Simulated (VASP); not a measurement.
# Sc2AsP (CuAu-ordered zincblende type (invented)) (P-4m2) in VASP: relaxation of the atoms with PBEsol

Aim: the relaxation of the atoms of Sc2AsP (CuAu-ordered zincblende type (invented)) with PBEsol.

Everything below comes from runs of VASP 6.6.1. Logs are shortened: lines on timing, memory, paths and dates and some standing lists are left out, and cuts for length are marked.

### 1 The cell of the first run

The structure is tetragonal, space group P-4m2 (No. 115). Conventional cell: a = 4.219 Å, b = 4.219 Å, c = 5.929 Å, α = 90.00°, β = 90.00°, γ = 90.00°. Within 3.4 Å of P (site symmetry -4m2) lie 4 Sc at 2.54 Å. As (site symmetry -4m2) has 4 Sc at 2.61 Å within 3.4 Å. Within 3.4 Å of Sc (site symmetry 2mm) lie 2 P at 2.54 Å and 2 As at 2.61 Å.

### 2 Relaxation of the atoms, PBEsol

File INCAR:

```
SYSTEM = Sc2AsP
PREC = Accurate
ENCUT = 520
EDIFF = 1E-6
ISMEAR = 0
SIGMA = 0.02
LREAL = .False.
LASPH = .True.
NELM = 100
ALGO = Normal
ISIF = 2
LWAVE = .False.
LCHARG = .False.
GGA = PS
IBRION = 2
NSW = 80
EDIFFG = -0.001
```

File KPOINTS:

```
regular mesh
0
Gamma
  6 6 4
  0 0 0
```

File POSCAR:

```
Sc2AsP
1.0
    4.2185393630      0.0000000000      0.0000000000
    0.0000000000      4.2185393630      0.0000000000
    0.0000000000      0.0000000000      5.9288127340
P As Sc
1 1 2
Direct
    0.0000000000      0.0000000000      0.0000000000
    0.5000000000      0.5000000000      0.5000000000
    0.0000000000      0.5000000000      0.2401856000
    0.5000000000      0.0000000000      0.7598144000
```

Potentials or basis: VASP PAW PBE potentials, release 64 (P, As, Sc_sv).

On the command line:

```sh
$ cat potpaw_PBE.64/P/POTCAR potpaw_PBE.64/As/POTCAR potpaw_PBE.64/Sc_sv/POTCAR > POTCAR
$ mpirun -np 1 vasp_std > vasp.out
```

OUTCAR:

```text
SYSTEM = Sc2AsP
   PREC = Accurate
   ENCUT = 520
   EDIFF = 1E-6
   ISMEAR = 0
   LREAL = .False.
   LASPH = .True.
   NELM = 100
   ISIF = 2
   GGA = PS
   IBRION = 2
   NSW = 80
   EDIFFG = -0.001

 ion  position               nearest neighbor table
   1  0.000  0.000  0.000-   3 2.54   4 2.54   3 2.54   4 2.54
   2  0.500  0.500  0.500-   3 2.61   4 2.61   4 2.61   3 2.61
   3  0.000  0.500  0.240-   1 2.54   1 2.54   2 2.61   2 2.61
   4  0.500  0.000  0.760-   1 2.54   1 2.54   2 2.61   2 2.61

  LATTYP: Found a simple tetragonal cell.
 ALAT       =     4.2185393630
 C/A-ratio  =     1.4054183744

  Lattice vectors:

 A1 = (   4.2185393630,   0.0000000000,   0.0000000000)
 A2 = (   0.0000000000,   4.2185393630,   0.0000000000)
 A3 = (   0.0000000000,   0.0000000000,   5.9288127340)

Analysis of symmetry for initial positions (statically):
=====================================================================
 Subroutine PRICEL returns:
 Original cell was already a primitive cell.

 Routine SETGRP: Setting up the symmetry group for a
 simple tetragonal supercell.

 Subroutine GETGRP returns: Found  8 space group operations
 (whereof  8 operations were pure point group operations)
 out of a pool of 16 trial point group operations.

The static configuration has the point symmetry D_2d.

Analysis of symmetry for dynamics (positions and initial velocities):
=====================================================================
 Subroutine PRICEL returns:
 Original cell was already a primitive cell.

 Routine SETGRP: Setting up the symmetry group for a
 simple tetragonal supercell.

 Subroutine GETGRP returns: Found  8 space group operations
 (whereof  8 operations were pure point group operations)
 out of a pool of 16 trial point group operations.

The dynamic configuration has the point symmetry D_2d.

 Subroutine INISYM returns: Found  8 space group operations
 (whereof  8 operations are pure point group operations),
 and found     1 'primitive' translations

----------------------------------------------------------------------------------------

                                     Primitive cell

  volume of cell :     105.5096

  direct lattice vectors                    reciprocal lattice vectors
     4.218539363  0.000000000  0.000000000     0.237048873  0.000000000  0.000000000
     0.000000000  4.218539363  0.000000000     0.000000000  0.237048873  0.000000000
     0.000000000  0.000000000  5.928812734     0.000000000  0.000000000  0.168667834

  length of vectors
     4.218539363  4.218539363  5.928812734     0.237048873  0.237048873  0.168667834

  position of ions in fractional coordinates (direct lattice)
     0.000000000  0.000000000  0.000000000
     0.500000000  0.500000000  0.500000000
     0.000000000  0.500000000  0.240185600
     0.500000000  0.000000000  0.759814400

  ion indices of the primitive-cell ions
   primitive index   ion index
                 1           1
                 2           2
                 3           3
                 4           4

----------------------------------------------------------------------------------------

 KPOINTS: regular mesh

Automatic generation of k-mesh.
 Grid dimensions read from file:
 generate k-points for:    6    6    4

 Generating k-lattice:

  Cartesian coordinates                     Fractional coordinates (reciprocal lattice)
     0.039508145  0.000000000  0.000000000     0.166666667  0.000000000  0.000000000
     0.000000000  0.039508145  0.000000000     0.000000000  0.166666667  0.000000000
     0.000000000  0.000000000  0.042166958     0.000000000  0.000000000  0.250000000

  Length of vectors
     0.039508145  0.039508145  0.042166958

  Shift w.r.t. Gamma in fractional coordinates (k-lattice)
     0.000000000  0.000000000  0.000000000

 Subroutine IBZKPT returns following result:
 ===========================================

 Found     30 irreducible k-points:

 Following reciprocal coordinates:
            Coordinates               Weight
  0.000000  0.000000  0.000000      1.000000
  0.166667  0.000000  0.000000      4.000000
  0.333333  0.000000  0.000000      4.000000
  0.500000  0.000000  0.000000      2.000000
  0.166667  0.166667  0.000000      4.000000
  0.333333  0.166667  0.000000      8.000000
[... 16 lines left out ...]
  0.333333  0.000000  0.500000      4.000000
  0.500000  0.000000  0.500000      2.000000
 [... further k-points ...]
   k-points           NKPTS =     30   k-points in BZ     NKDIM =     30   number of bands    NBANDS=     20
   number of dos      NEDOS =    301   number of ions     NIONS =      4
   total plane-waves  NPLWV =  49152
   dimension x,y,z NGX =    32 NGY =   32 NGZ =   48
   dimension x,y,z NGXF=    64 NGYF=   64 NGZF=   96
   ions per type =               1   1   2
   NGX,Y,Z   is equivalent  to a cutoff of  12.61, 12.61, 13.46 a.u.
   NGXF,Y,Z  is equivalent  to a cutoff of  25.22, 25.22, 26.92 a.u.
 SYSTEM =  Sc2AsP
   PREC   = accura    normal or accurate (medium, high low for compatibility)
   ISTART =      0    job   : 0-new  1-cont  2-samecut
   ICHARG =      2    charge: 1-file 2-atom 10-const
   ISPIN  =      1    spin polarized calculation?
   LNONCOLLINEAR =      F non collinear calculations
   LSORBIT =      F    spin-orbit coupling
   LASPH  =      T    aspherical Exc in radial PAW
   ENCUT  =  520.0 eV  38.22 Ry    6.18 a.u.   7.84  7.84 11.02*2*pi/ulx,y,z
   NELM   =    100;   NELMIN=  2; NELMDL= -5     # of ELM steps
   EDIFF  = 0.1E-05   stopping-criterion for ELM
   LREAL  =      F    real-space projection
   EDIFFG = -.1E-02   stopping-criterion for IOM
   NSW    =     80    number of steps for IOM
   IBRION =      2    ionic relax: 0-MD 1-quasi-New 2-CG
   NFREE  =      1    steps in history (QN), initial steepest desc. (CG)
   ISIF   =      2    stress and relaxation
   ISYM   =      2    0-nonsym 1-usesym 2-fastsym
   POTIM  = 0.5000    time-step for ionic-motion
   TEBEG  =    0.0;   TEEND  =   0.0 temperature during run
   PSTRESS=    0.0 pullay stress
   NELECT =      32.0000    total number of electrons
   NUPDOWN=      -1.0000    fix difference up-down
   EMIN   =  10.00;   EMAX   =-10.00  energy-range for DOS
   EFERMI =   0.00;   METHOD = LEGACY
   ISMEAR =     0;   SIGMA  =   0.02  broadening in eV -4-tet -1-fermi 0-gaus
   EFERMI_NEDOS =   21; number of points for ismear=-14 and -15
   IALGO  =     38    algorithm
   IMIX   =      4    mixing-type and parameters
     AMIX     =   0.40;   BMIX     =  1.00
     AMIX_MAG =   1.60;   BMIX_MAG =  1.00
  volume/ion in A,a.u.               =      26.38       178.00
  Fermi-wavevector in a.u.,A,eV,Ry     =   1.099919  2.078546 16.460635  1.209823
  Thomas-Fermi vector in A             =   2.236322
   LORBIT       =      0    0 simple, 1 ext, 2 COOP (PROOUT), +10 PAW based schemes
   GGA     = PS    functional components
   LHFCALC =     F    Hartree Fock is set to
   AEXX    =    0.0000 exact exchange contribution
   IVDW    =     0    specifies the selected vdW correction
   LEPSILON=     F    determine dielectric tensor
   LRPA    =     F    only Hartree local field effects (RPA)
 conjugate gradient relaxation of ions
 non-spin polarized calculation
 Gauss-broadening in eV      SIGMA  =   0.02
  energy-cutoff  :      520.00
  volume of cell :      105.51
 maximum number of plane-waves:      2864
 NGX is ok and might be reduce to    32
   NGX = 15   NGY = 15   NGZ = 23

--------------------------------------- Ionic step        1  -------------------------------------------

 number of electron      32.0000003 magnetization

 Free energy of the ion-electron system (eV)
  ---------------------------------------------------
  ext. energy  EPLUGINS =         0.00000000
  ---------------------------------------------------
  free energy    TOTEN  =       -27.52483305 eV

  energy without entropy =      -27.52483305  energy(sigma->0) =      -27.52483305

------------------------ aborting loop because EDIFF is reached ----------------------------------------

  FORCE on cell =-STRESS in cart. coord.  units (eV):
  Direction    XX          YY          ZZ          XY          YZ          ZX
  --------------------------------------------------------------------------------------
  -------------------------------------------------------------------------------------
  Total        0.0909896      0.0909896      0.0871670      0.0000000      0.0000000      0.0000000
  in kB        1.3816891      1.3816891      1.3236428      0.0000000      0.0000000      0.0000000
  external PRESSURE =       1.3623403 kB  Pullay stress =       0.0000000 kB
[... 213 lines left out ...]
  energy  without entropy=      -27.5248428264  energy(sigma->0) =      -27.52484283

--------------------------------------- Ionic step        7  -------------------------------------------

 number of electron      32.0000003 magnetization

 Free energy of the ion-electron system (eV)
  ---------------------------------------------------
  ext. energy  EPLUGINS =         0.00000000
  ---------------------------------------------------
  free energy    TOTEN  =       -27.52484317 eV

  energy without entropy =      -27.52484317  energy(sigma->0) =      -27.52484317

 E-fermi :   1.7506     XC(G=0):  -9.0558

 val. band max:        1.6670913976   @ k =   0.0000   0.0000   0.0000
 cond. band min:       3.0130457814   @ k =   0.5000   0.5000   0.0000
 fundamental gap:      1.3459543838
 Fermi energy:         1.7505939788

 k-point     1 :       0.0000    0.0000    0.0000
  band No.  band energies     occupation
      1     -46.7179      2.00000
      2     -46.7146      2.00000
      3     -25.4734      2.00000
      4     -25.4500      2.00000
      5     -25.4500      2.00000
      6     -25.4322      2.00000
[... 12 lines left out ...]
     19       4.4897      0.00000
[... 513 lines left out ...]
      4     -25.4651      2.00000
      5     -25.4465      2.00000
      6     -25.4405      2.00000
[... 12 lines left out ...]
     19       4.7230      0.00000
     20       4.7233      0.00000

 [... further k-points ...]
[... 5 lines left out ...]
  --------------------------------------------------------------------------------------
  -------------------------------------------------------------------------------------
  Total        0.0895057      0.0895057      0.0894576      0.0000000      0.0000000      0.0000000
  in kB        1.3591555      1.3591555      1.3584253      0.0000000      0.0000000      0.0000000
  external PRESSURE =       1.3589121 kB  Pullay stress =       0.0000000 kB
[... 19 lines left out ...]
  FREE ENERGIE OF THE ION-ELECTRON SYSTEM (eV)
  ---------------------------------------------------
  free  energy   TOTEN  =       -27.5248431719 eV

  energy  without entropy=      -27.5248431719  energy(sigma->0) =      -27.52484317

 reached required accuracy - stopping structural energy minimisation
```

Wall time 93 s (1 thread of Intel Xeon Platinum 8375C at 2.90GHz (Ice Lake), shared host); peak memory 0.26 GiB.

Results:

- Free energy: -27.5248 eV
- Energy gained by relaxing: 0.0 meV/atom
- Ionic steps: 7
- Pressure after relaxing: 0.1 GPa
- Band gap on the k mesh: 1.35 eV (least direct gap 1.37 eV)

Final structure:
```yaml
crystal:
  lattice:
    - [4.21854, 0.00000, 0.00000]
    - [0.00000, 4.21854, 0.00000]
    - [0.00000, 0.00000, 5.92881]
  atoms:
    - { symbol: P, position: [0.00000, 0.00000, 0.00000] }
    - { symbol: As, position: [0.50000, 0.50000, 0.50000] }
    - { symbol: Sc, position: [0.00000, 0.50000, 0.24036] }
    - { symbol: Sc, position: [0.50000, 0.00000, 0.75964] }
```

Levels at points of the mesh, in eV from the valence-band top:
| k point | band 14 | band 15 | band 16 | band 17 | band 18 | band 19 |
| --- | --- | --- | --- | --- | --- | --- |
| (0.00, 0.00, 0.00) | -0.56 | 0.00 | 0.00 | 1.45 | 2.77 | 2.82 |
| (0.50, 0.00, 0.00) | -0.86 | -0.45 | -0.04 | 2.45 | 2.62 | 2.73 |
| (0.50, 0.50, 0.00) | -0.04 | -0.03 | -0.03 | 1.35 | 1.54 | 3.06 |
| (0.00, 0.00, 0.50) | -0.55 | -0.20 | -0.20 | 1.99 | 2.12 | 2.99 |
| (0.50, 0.00, 0.50) | -0.34 | -0.30 | -0.17 | 2.95 | 3.04 | 3.06 |
| (0.50, 0.50, 0.50) | -1.10 | -0.22 | -0.20 | 1.47 | 1.67 | 2.67 |

Caveat: the PAW data sets were made with another functional, which shifts forces and pressure a little. A k mesh can miss the band edges.
